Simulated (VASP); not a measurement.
```
Sr
1.0
   -0.04514     3.00923     3.00923
    2.96409     0.00000     2.96409
    3.00923     3.00923    -0.04514
Sr
1
Cartesian
  0.00000   0.00000   0.00000
```

Computed with PBE GGA, VASP's PBE PAW potentials (set 64) (plane waves; VASP). Numerical set-up: 480 eV cut-off, 8×8×8 Γ-centred mesh, Gaussian smearing of 0.050 eV, potentials Sr_sv.

Problem. Estimate the energy per atom (σ→0), band gap (on the k-mesh) with the smallest direct gap where there is one.

Solution. 
```
Quantity                                                     Value
------------------------  ----------------------------------------
band gap (on the k-mesh)  none (metal, semimetal or under 0.01 eV)
energy per atom (σ→0)                               -1.641 eV/atom
```

Total energies compare only between runs with the same potentials, cut-off and functional.

The compound is Sr in the fcc structure. This cell was strained or had an atom moved on purpose.
